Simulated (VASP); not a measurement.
VASP runs on MoC (a trial cell in the NiAs structure, space group P6_3/mmc) share one base input (PBE GGA, plane waves, VASP's PBE PAW potentials (set 64)) and change the settings named in each case.

POSCAR:
```
MoC
3.9638470
  1.0000000000   0.0000000000   0.0000000000
 -0.4999998739   0.8660253537   0.0000000000
  0.0000000000   0.0000000000   1.3937551071
Mo C
2 2
Cartesian
  0.0000000000   0.0000000000   0.0000000000
  0.0000000000   0.0000000000   0.6968775535
 -0.0000004159   0.5773505244   0.3484387768
  0.5000005420   0.2886748292   1.0453163303
```

### INCAR
```
! general
SYSTEM =MoC
PREC   =Accurate
ENCUT  =520
LREAL  =.False.
LASPH  =.True.   ! aspherical one-centre terms

! electronic loop
EDIFF  =1E-6   ! SCF stop (eV)
NELM   =100   ! most electronic steps
ALGO   =Normal
LMAXMIX=4   ! l cut-off of mixed one-centre charges

! smearing
ISMEAR =0
SIGMA  =0.05

! functional
GGA    =PE

! ions
ISIF   =2   ! forces and stress, cell fixed

! output
LWAVE  =.False.
LCHARG =.False.
```

**KPOINTS**
```
Automatic mesh
0
Gamma
6 6 4
0 0 0
```

POTCAR, in this order: Mo_sv C (PBE.64 set). Program: vasp_std.

```csv
change,E(σ→0) (eV/atom),pressure (GPa),−TS (eV)
base run,-7.6509,-44.74,-0.0136
"LDAU = .TRUE., LDAUJ = 0 0, LDAUL = 2 -1, LDAUTYPE = 2, LDAUU = 1.0 0",-7.0808,___,-0.0143
"LDAU = .TRUE., LDAUJ = 0 0, LDAUL = 2 -1, LDAUTYPE = 2, LDAUU = 2.0 0",-6.5149,___,-0.0147
"LDAU = .TRUE., LDAUJ = 0 0, LDAUL = 2 -1, LDAUTYPE = 2, LDAUU = 3.0 0",-5.9544,-44.00,-0.0140
"LDAU = .TRUE., LDAUJ = 0 0, LDAUL = 2 -1, LDAUTYPE = 2, LDAUU = 4.0 0",-5.4002,-43.79,-0.0150
"LDAU = .TRUE., LDAUJ = 0 0, LDAUL = 2 -1, LDAUTYPE = 2, LDAUU = 5.0 0",-4.8537,-43.44,-0.0172
"LDAU = .TRUE., LDAUJ = 0 0, LDAUL = 2 -1, LDAUTYPE = 2, LDAUU = 6.0 0 (not converged)",-4.3226,-41.92,-0.0111
"LDAU = .TRUE., LDAUJ = 0 0, LDAUL = 2 -1, LDAUTYPE = 2, LDAUU = 8.0 0 (not converged)",-3.4788,-33.96,-0.0052
"LDAU = .TRUE., LDAUJ = 0 0, LDAUL = 2 -1, LDAUTYPE = 2, LDAUU = 5.0 0, LMAXMIX = 2",-4.8537,-43.45,-0.0172
```

### Question
Fill in the missing entries.

### Answer

- LDAU = .TRUE., LDAUJ = 0 0, LDAUL = 2 -1, LDAUTYPE = 2, LDAUU = 2.0 0, pressure (GPa): -44.30
- LDAU = .TRUE., LDAUJ = 0 0, LDAUL = 2 -1, LDAUTYPE = 2, LDAUU = 1.0 0, pressure (GPa): -44.54

Energies of different potentials or functionals have different zeros.

Left out are runs that ran out of time, are held back, or changed the cell or the kind of run, fixed moments of cells without a moment, rows past the twelfth, gaps on odd meshes, pressures of charged cells and columns that move by less than the noise.

The structure was generated: MoC was put into the NiAs type (P6_3/mmc), which need not be its known phase. The cell was not relaxed at this level and is strongly stretched, as the large negative pressures show. All runs are without spin polarisation, so magnetic states, which a U and a stretched cell favour, were not tried.
